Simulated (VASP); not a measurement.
VASP input:

File KPOINTS:
```
kpoints
0
Gamma
6 6 4
0 0 0
```

File POSCAR:
```
Al3Ni2
1
    2.0182943719    -3.4957888682     0.0000000000
    2.0182943719     3.4957888682    -0.0000000000
    0.0000000000     0.0000000000     4.9181079537
Al Ni
3 2
Direct
  1.0000000000   0.0000000000   0.0000000000
  0.3333330000   0.6666670000   0.6474911796
  0.6666670000   0.3333330000   0.3525088204
  0.3333330000   0.6666670000   0.1467833501
  0.6666670000   0.3333330000   0.8532166499
```

### INCAR
```
SYSTEM = Al3Ni2
PREC = Accurate
ENCUT = 400
EDIFF = 1E-6
NELM = 100
ALGO = Normal
LREAL = .FALSE.
LASPH = .TRUE.
ISMEAR = 0
SIGMA = 0.05
GGA = PE
LMAXMIX = 4
LWAVE = .FALSE.
LCHARG = .TRUE.
```

POTCAR, in this order: Al Ni (PBE.64 set). Program: vasp_std.

Q: Translate this PBE calculation to the unnamed code.

A: One equivalent input (not run):
Unnamed-code input:
```yaml
crystal:
  lattice:
    - [2.0182944, -3.4957889, 0.0000000]
    - [2.0182944, 3.4957889, 0.0000000]
    - [0.0000000, 0.0000000, 4.9181080]
  atoms:
    - { symbol: Al, position: [1.0000000, 0.0000000, 0.0000000] }
    - { symbol: Al, position: [0.3333330, 0.6666670, 0.6474912] }
    - { symbol: Al, position: [0.6666670, 0.3333330, 0.3525088] }
    - { symbol: Ni, position: [0.3333330, 0.6666670, 0.1467834] }
    - { symbol: Ni, position: [0.6666670, 0.3333330, 0.8532166] }
kpoints:
  mp_grid: { grid: [6, 6, 4] }
hamiltonian:
  xc: pbe
  pseudopotentials: { kind: paw }
scf:
  occupations: { method: gaussian, width: 0.05 }
  max_iter: 100
output: { forces: true, stress: true, eigenvalues: true }
```
The two are equivalent in intent, not identical: each code has its own PAW files, so the cut-off isn't converted (ENCUT is set for VASP's; basis.ecutwfc is left out, and the unnamed code then takes the one that its files recommend); the unnamed code stops its SCF on the density residual and VASP on the energy change (EDIFF).

The compound is Al3Ni2 in the sg164 structure. It was relaxed first.
